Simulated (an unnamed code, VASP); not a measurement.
## InGa3P4 in two plane-wave programs

Aim: how closely do two programs agree when they are given the same cell, functional and k mesh? The cell is generated by rule, not measured, and may not be a known phase. The cell is taken from a series of runs on this material, whose earlier steps may have relaxed, scaled, displaced or heated it; both programs get it as it stands.

Main program and level: unnamed code; plane waves, with VASP 6.6.1 beside it; LDA.

The structure was built from a prototype and need not be the compound's stable phase.

## 1. Set-up

The cell holds 32 atoms: 4 In, 12 Ga and 16 P. Cell: a = 9.523 Å, b = 9.517 Å, c = 9.526 Å, α = 109.5°, β = 109.5°, γ = 109.5°. It derives from GaP.

## 2. The unnamed code: single point, LDA

The unnamed code runs on its default PAW (the set named soft_2) files.

A single point takes one fixed geometry, so differences don't come from the geometry; what else differs is listed under the comparison.

input.yaml

```yaml
crystal:
  lattice:
    - [-5.4989512258, 5.4978496501, -5.497210026]
    - [5.4935713785, 5.4927031726, 5.4974433958]
    - [5.501156881, -5.4980830199, -5.499649051]
  atoms:
    - { symbol: In, position: [0.0019455471, 0.0010466254, 0.003578631] }
    - { symbol: Ga, position: [0.2507487198, 0.5020930122, 0.2534092236] }
    - { symbol: In, position: [0.493890456, -0.0056853245, 0.4965840549] }
    - { symbol: In, position: [0.7480790816, 0.502157747, 0.7507311251] }
    - { symbol: Ga, position: [0.7481986708, 0.2526738037, 0.0104105937] }
    - { symbol: Ga, position: [-0.0016963278, 0.7480770981, 0.254647812] }
    - { symbol: Ga, position: [0.2479029264, 0.2519149273, 0.4996794271] }
    - { symbol: Ga, position: [0.4941550815, 0.7480833008, 0.7496998741] }
    - { symbol: Ga, position: [0.5018644653, 0.5015072646, 0.0037858935] }
    - { symbol: Ga, position: [0.7483314267, -0.0025978678, 0.2462038801] }
    - { symbol: Ga, position: [0.0025758299, 0.5025341734, 0.4967718416] }
    - { symbol: Ga, position: [0.2532098929, -0.0016672968, 0.7504801692] }
    - { symbol: Ga, position: [0.2568668173, 0.7521933992, -0.0003430221] }
    - { symbol: Ga, position: [0.5016312182, 0.2519442223, 0.2456487366] }
    - { symbol: Ga, position: [0.7470586592, 0.7431295403, 0.4904895599] }
    - { symbol: In, position: [0.0062893271, 0.251644091, 0.7503202556] }
    - { symbol: P, position: [-0.0017308374, 0.2635339621, 0.0134278282] }
    - { symbol: P, position: [0.2333612526, 0.7351288435, 0.2334431759] }
    - { symbol: P, position: [0.4853294545, 0.2482120447, 0.4831380856] }
    - { symbol: P, position: [0.7353823231, 0.7533435924, 0.7350975434] }
    - { symbol: P, position: [0.7493606912, 0.5010237188, 0.0144394876] }
    - { symbol: P, position: [-0.000700144, -0.0019965854, 0.2632392118] }
    - { symbol: P, position: [0.249056584, 0.5010983673, 0.499814175] }
    - { symbol: P, position: [0.5027572883, 0.001120332, 0.7641606692] }
    - { symbol: P, position: [0.502576609, 0.7477600312, -0.0004413212] }
    - { symbol: P, position: [0.7521680945, 0.2509477108, 0.256843695] }
    - { symbol: P, position: [0.0022521813, 0.7505775797, 0.5027373685] }
    - { symbol: P, position: [0.2685054201, 0.2506350759, 0.7521252473] }
    - { symbol: P, position: [0.2630613036, 0.0008523555, -0.0001740502] }
    - { symbol: P, position: [0.4954435286, 0.4973499763, 0.2461316096] }
    - { symbol: P, position: [0.7488661191, -0.0132329678, 0.4860968863] }
    - { symbol: P, position: [0.0132583397, 0.5145972471, 0.7478223322] }
kpoints:
  mp_grid: { grid: [4, 4, 4] }
  band_path:
    path:
      - [[0.0, 0.0, 0.0], [0.5, 0.0, 0.0]]
      - [[0.0, 0.5, 0.0], [0.0, 0.0, 0.0], [0.0, 0.0, 0.5]]
      - [[0.5, 0.5, 0.5], [0.0, 0.0, 0.0]]
    npoints: 10
hamiltonian:
  xc: lda
scf:
  occupations: { method: fermi_dirac, width: 0.02 }
  n_extra_bands: 14
output:
  eigenvalues: true
  write_density: true
  write_potential: true
  elf: true
  volumetric_format: npy
```

The run is started by

```
> dft run input.yaml --threads 3 --pin off --max-ram 92160MiB --backend cuda --devices 1 --max-vram 13GiB --events-out ev --progress --plain --runs-dir out
```

Numbers of over 12 decimals in the logs are rounded to 6 here.

The log of the run:

```text
scf.n_extra_bands = 14 over 144 filled bands (N_el = 288.0): the run solves 158 bands
GPUs: using 1 of 1 available (devices: 1).
Engine: dft, x86_64-unknown-linux-gnu
Pseudopotentials: kind: paw
Pseudopotential: In, paw, valence charge 13, recommended cutoff 420 eV (normal), In.paw
Pseudopotential: Ga, paw, valence charge 13, recommended cutoff 420 eV (normal), Ga.paw
Pseudopotential: P, paw, valence charge 5, recommended cutoff 420 eV (normal), P.paw
Functional definition: SPW92
  exchange = slater_x
  correlation = pw_c
device memory: the entry about to start is reckoned to put 10.1 GiB on a device that reports 16.4 GiB free (of which the cap on the GPU budget leaves the run 13.0 GiB)
GPU FFT provider: cuFFT
GPU libraries: cuBLAS 13.8.2, cuFFT 12.4.0, cuSOLVER 12.3.4
Crystal: 32 atoms, lattice volume = 664.420 Å³
Basis set: ecut = 420 eV, 12887 PW (Γ)
Bands: 158, of which v1, the nominal top of the filled ones, is band 144 counted from 1 (143 counted from 0)
Symmetry: 1 space group operations
Space group: P1 (ITA 1), of the structure as read, at distance tolerance 8.7e-5 Å
k-points: 36 of 64 (time reversal used)
Non-local potential: In, projectors of the file, l = 0: 2, l = 1: 2, l = 2: 2, l = 3: 2
Non-local potential: Ga, projectors of the file, l = 0: 2, l = 1: 2, l = 2: 3, l = 3: 1
Non-local potential: P, projectors of the file, l = 0: 2, l = 1: 2, l = 2: 2
PAW form: soft (Blöchl's): semilocal exchange-correlation on the pseudo side does not see the compensation charge
PAW frozen core: In, regenerated for the run's functional, and the local potential with it (the file was generated under x = pbe(κ = 0.804, μ = 0.219515), c = pbe(β = 0.066725))
PAW frozen core: Ga, regenerated for the run's functional, and the local potential with it (the file was generated under x = pbe(κ = 0.804, μ = 0.219515), c = pbe(β = 0.066725))
PAW frozen core: P, regenerated for the run's functional, and the local potential with it (the file was generated under x = pbe(κ = 0.804, μ = 0.219515), c = pbe(β = 0.066725))
PAW one-centre angular grid: In, 590 points (default); XC on 64 Gauss nodes
PAW one-centre angular grid: Ga, 590 points (default); XC on 64 Gauss nodes
PAW one-centre angular grid: P, 110 points (default); XC on 64 Gauss nodes
Initial density: superposition of atomic densities (neutral atoms: chi_scale 0, normalization atom), corrected by the library's trained network
Initial wavefunctions: pseudopotential atomic-orbital guess
GPU buffer pool allocated for 262144 grid points (all kernels)
GPU transforms: local potential and band sums: pruned to the plane-wave sphere, on 64×64×64
Functional: x = slater, c = lda
SCF iter   1: F=—  HF=-77939.066021 eV  |F-HF|=—  |Δ(HF+E_count)|=         —  Δρ=7.22e-3  dr2=3.09e-1  ethr=1.77e-3  ⟨swp⟩=8.5  Hψ=24400  notcnv=0
preconditioner: auto → Resta (q_TF=auto, 2.373 Å⁻¹)  ε∞=4.6  [insulator: Δε(μ)=1.254 eV  Ē_g=12.885 eV  σ=0.020 eV  W_gap=1.00  n_scr=140 (ndim 8)  ℏωp=24.4 eV  f_vac=0.009  D(μ)=0.00/eV (n_scr^D=0)  ε∞_Penn≈4.6]
SCF iter   2: F=—  HF=-77938.983160 eV  |F-HF|=—  |Δ(HF+E_count)|=   8.29e-2  Δρ=3.44e-3  dr2=7.24e-2  ethr=1.07e-4  ⟨swp⟩=2.1  Hψ=8378  notcnv=0  defer=311
SCF iter   3: F=—  HF=-77938.964509 eV  |F-HF|=—  |Δ(HF+E_count)|=   1.87e-2  Δρ=5.91e-4  dr2=1.98e-3  ethr=2.51e-5  ⟨swp⟩=2.4  Hψ=7910  notcnv=0  defer=311
SCF iter   4: F=—  HF=-77938.965084 eV  |F-HF|=—  |Δ(HF+E_count)|=   5.75e-4  Δρ=3.09e-4  dr2=6.30e-4  ethr=6.88e-7  ⟨swp⟩=3.0  Hψ=11429  notcnv=0  defer=311
SCF iter   5: F=—  HF=-77938.963293 eV  |F-HF|=—  |Δ(HF+E_count)|=   1.79e-3  Δρ=7.37e-5  dr2=5.56e-5  ethr=2.19e-7  ⟨swp⟩=2.0  Hψ=10559  notcnv=0  defer=311
SCF iter   6: F=—  HF=-77938.964097 eV  |F-HF|=—  |Δ(HF+E_count)|=   8.04e-4  Δρ=3.06e-5  dr2=5.95e-6  ethr=1.93e-8  ⟨swp⟩=3.0  Hψ=12723  notcnv=0  defer=311
SCF iter   7: F=—  HF=-77938.964096 eV  |F-HF|=—  |Δ(HF+E_count)|=   8.55e-7  Δρ=5.49e-6  dr2=2.07e-7  ethr=2.07e-9  ⟨swp⟩=3.1  Hψ=11086  notcnv=0  defer=311
SCF iter   8: F=-77938.964096 eV  HF=-77938.964096 eV  |F-HF|=1.20e-8  |Δ(HF+E_count)|=   5.30e-8  Δρ=1.71e-6  dr2=2.48e-8  ethr=3.47e-11  ⟨swp⟩=10.5  Hψ=18365  notcnv=0
SCF 1 converged in 8 iterations: F = -77938.964096 eV  dr2 = 2.48e-8
  greatest PAW one-centre occupation: 0.994 electrons in one spin orbital (limit 2), on the Ga atom at site 1 (counted from 0), in its partial waves of l = 2
device memory: the entry about to start is reckoned to put 7.1 GiB on a device that reports 18.9 GiB free (of which the cap on the GPU budget leaves the run 13.0 GiB)
NSCF: frozen V_eff on 43 k-points
SCF converged after 8 iterations
Free energy (F): -77938.964096 eV
Harris-Foulkes:  -77938.964096 eV  (|F-HF|=1.20e-8)
Internal energy: -77938.964096 eV  (E = F + TS)
E sigma→0 (E₀):  -77938.964096 eV
Fermi energy:    7.936629 eV
--- Per-component energies (eV) ---
  E_band       = -900.809323
  E_kinetic    = 3512.126072
  E_local      = -31881.186926  (includes V_loc(G=0)·N_el)
  E_nonlocal   = 7168.416527
  E_hartree    = 14354.682247
  E_xc         = -2666.028712
  E_vxc        = -2091.308844  (∫ρ·V_xc dr)
  E_paw        = -47660.330926  (= ΣΔE_a)
  E_vpaw       = -6318.216447  (= ΣTr[D̂ρ^β])
  E_aug_tail   = -0.001297  (compensation charges beyond the density's cutoff)
  E_ewald      = -20790.398609
  E_core_change = 23.757528  (= ΣΔE_core)
  E_smearing   = -0.000000  (= −TS)
  E_closure    = -0.000000  (closes the sum)
  Σ components = -77938.964096   (vs F -77938.964096, Δ=0.00e0)
--- Band table (eV; the first three rows and the last of 36) ---
  k-point 0: bands = [... 140 lower, 6.2507, 7.2292, 7.2451, 7.2771, 8.6405, 8.6647, 8.6835, 8.7027, ... 10 higher]
  k-point 1: bands = [... 140 lower, 6.2277, 6.5766, 6.8886, 7.1906, 8.9075, 8.9612, 8.9991, 9.3262, ... 10 higher]
  k-point 2: bands = [... 140 lower, 5.9786, 6.1025, 6.8875, 7.0474, 9.1203, 9.4210, 9.6844, 9.7495, ... 10 higher]
  k-point 35: bands = [... 140 lower, 6.2159, 6.2251, 6.2723, 6.3858, 8.5910, 8.6460, 8.7414, 8.8431, ... 10 higher]
```

The job ended after 23 s (1 × NVIDIA H100 80GB HBM3 (shared by up to 6 runs) with 3 threads of AMD EPYC 7R13 (Zen 3), shared host; peak memory 2.2 GiB).

Reading the cycles: dr2 is the Hartree energy of the density residual (eV), the measure of convergence; HF is the Harris–Foulkes estimate of the energy, which meets the free energy F at convergence.

## 3. VASP: single point, LDA

The same cell, functional (in two slightly different forms), mesh and smearing now go to VASP, with its own data sets.

Lines of VASP's logs that name or quote its potential files are left out.

INCAR

```
SYSTEM = InGa3P4
PREC = Accurate
ENCUT = 400
EDIFF = 1E-06
NELM = 120
ISMEAR = -1
SIGMA = 0.02
LREAL = Auto
ALGO = Normal
GGA = PW92
NBANDS = 168
LORBIT = 11
LWAVE = .FALSE.
LCHARG = .FALSE.
ISIF = 2
LASPH = .TRUE.
GGA_COMPAT = .FALSE.
EFERMI = MIDGAP
KPAR = 4
```

POSCAR

```
InGa3P4
1.0
   -5.4989512258      5.4978496501     -5.4972100260
    5.4935713785      5.4927031726      5.4974433958
    5.5011568810     -5.4980830199     -5.4996490510
In Ga P
4 12 16
Direct
    0.0019455471      0.0010466254      0.0035786310
    0.4938904560      0.9943146755      0.4965840549
    0.7480790816      0.5021577470      0.7507311251
    0.0062893271      0.2516440910      0.7503202556
    0.2507487198      0.5020930122      0.2534092236
    0.7481986708      0.2526738037      0.0104105937
    0.9983036722      0.7480770981      0.2546478120
    0.2479029264      0.2519149273      0.4996794271
    0.4941550815      0.7480833008      0.7496998741
    0.5018644653      0.5015072646      0.0037858935
    0.7483314267      0.9974021322      0.2462038801
    0.0025758299      0.5025341734      0.4967718416
    0.2532098929      0.9983327032      0.7504801692
    0.2568668173      0.7521933992      0.9996569779
    0.5016312182      0.2519442223      0.2456487366
    0.7470586592      0.7431295403      0.4904895599
    0.9982691626      0.2635339621      0.0134278282
    0.2333612526      0.7351288435      0.2334431759
    0.4853294545      0.2482120447      0.4831380856
    0.7353823231      0.7533435924      0.7350975434
    0.7493606912      0.5010237188      0.0144394876
    0.9992998560      0.9980034146      0.2632392118
    0.2490565840      0.5010983673      0.4998141750
    0.5027572883      0.0011203320      0.7641606692
    0.5025766090      0.7477600312      0.9995586788
    0.7521680945      0.2509477108      0.2568436950
    0.0022521813      0.7505775797      0.5027373685
    0.2685054201      0.2506350759      0.7521252473
    0.2630613036      0.0008523555      0.9998259498
    0.4954435286      0.4973499763      0.2461316096
    0.7488661191      0.9867670322      0.4860968863
    0.0132583397      0.5145972471      0.7478223322
```

KPOINTS

```
Automatic mesh
0
Gamma
4 4 4
0 0 0
```

The projector-augmented-wave data sets are In_d, Ga_d and P (LDA family, release 64).

The run is started by

```
> mpirun -np 4 vasp_std
```

The log of the run:

```text
[banner, memory and clock lines left out]
running    4 mpi-ranks, on    1 nodes
[...]
|                                                                             |
|               ----> ADVICE to this user running VASP <----                  |
|                                                                             |
|     You enforced a specific xc type in the INCAR file but a different       |
|     [... a line on the potential file left out ...]
|     I HOPE YOU KNOW WHAT YOU ARE DOING!                                     |
|                                                                             |

 LDA part: xc-table for (Slater(with rela. corr.)+PW92), standard interpolation
 POSCAR, INCAR and KPOINTS ok, starting setup
[...]
entering main loop
       N       E                     dE             d eps       ncg     rms          rms(c)
DAV:   1     0.334043097566E+04    0.33404E+04   -0.10067E+05 12280   0.208E+03
DAV:   2     0.652990553757E+03   -0.26874E+04   -0.26069E+04 12320   0.621E+02
DAV:   3    -0.709015167237E+02   -0.72389E+03   -0.67804E+03 14208   0.242E+02
DAV:   4    -0.161545685154E+03   -0.90644E+02   -0.88012E+02 14384   0.807E+01
[...]
DAV:  15    -0.163600948438E+03   -0.60737E-05   -0.76231E-05 15152   0.427E-02    0.266E-02
DAV:  16    -0.163600947477E+03    0.96112E-06   -0.15495E-05 14120   0.348E-02    0.919E-03
DAV:  17    -0.163600947797E+03   -0.31952E-06   -0.66527E-06 10232   0.255E-02
   1 F= -.16360095E+03 E0= -.16360095E+03  d E =-.229037E-15
```

From OUTCAR (step 3):

```text
  Total       -0.1952841     -0.2431120     -0.1933094     -0.0689971      0.0080404     -0.0400747
  in kB       -0.4709067     -0.5862387     -0.4661451     -0.1663791      0.0193886     -0.0966358
  external PRESSURE =      -0.5077635 kB  Pullay stress =       0.0000000 kB

 POSITION                                       TOTAL-FORCE (eV/Angst)
 -----------------------------------------------------------------------------------
      0.01474     -0.00323     -0.02462        -0.004415      0.000568     -0.003193
      5.47825      5.44655      0.02013         0.005084      0.000693     -0.005572
      2.77488      2.74345     -5.48052        -0.000631     -0.004235     -0.009214
      5.47547     -2.70854     -2.77767         0.002527     -0.006502     -0.000483
      2.77347      2.74316     -0.01185         0.003402     -0.001657      0.001974
     -2.66896      5.44411     -2.78120         0.000926      0.001424     -0.003102
      0.02085      8.19741     -2.77585        -0.001005      0.001784     -0.002639
      2.76952     -0.00065     -2.72595         0.000794      0.000580      0.003137
      5.51653      2.70388     -2.72701        -0.003737      0.000530     -0.000486
      0.01616      5.49299     -0.02267         0.000853     -0.001539     -0.000870
      2.71867      8.23900      0.01539        -0.003335     -0.001137     -0.002494
      5.47936      0.04314      0.01642         0.002671     -0.000653     -0.003505
      8.22053      2.74945     -0.03105        -0.002121     -0.000715     -0.000403
      8.21900      0.04759     -2.77467        -0.000523     -0.000129     -0.002104
[...]
-----------------------------------------------------------------------------------
    total drift:                                0.003210      0.000168      0.003304

  FREE ENERGIE OF THE ION-ELECTRON SYSTEM (eV)
  ---------------------------------------------------
  free  energy   TOTEN  =      -163.6009477967 eV

  energy  without entropy=     -163.6009477967  energy(sigma->0) =     -163.60094780

[... 3 further parts left out ...]
[key lines of the parts left out:]
E-fermi :   5.7137
```

The run ends at a pressure of -0.05 GPa, with forces up to 0.010 eV/Å.

## 4. Side by side

Known differences besides the potentials themselves: the cutoff is 420 eV in the unnamed code and 400 eV in VASP (PREC = Accurate, projectors in real space); VASP's log shows a relativistic correction to its local exchange, the unnamed code's none. Total energies have different zeros and are not compared.

The two programs side by side:

```csv
quantity,unnamed code,VASP,difference
gap on the k mesh (eV),1.314,1.327,-0.013
```

A gap on the mesh is an upper bound, since the band edges may lie between its points.

## 5. Results

| Item | Value |
| --- | --- |
| difference in gap on the k mesh (single point, LDA) | -0.013 eV |

In words: The difference in gap on the k mesh is -0.013 eV (single point, LDA), within the 0.08 eV picked in this series as the mark of a large difference. How closely two codes agree says nothing of how well the functional describes the real material.

[Lines on the potential files, build, host, timing and source positions are cut from VASP's logs without a mark.]

[Logs are printed without paths, hosts, clocks, repeated set-up lines and the standing remarks that a program may print on its own settings, such as how far it seeks lower states.]

[Hosts, paths, dates, database ids (printed as entryN), source tags and the programs' standing remarks are cut or masked in the printed files.]

[VASP runs that did not converge can be left out without a line of their own.]
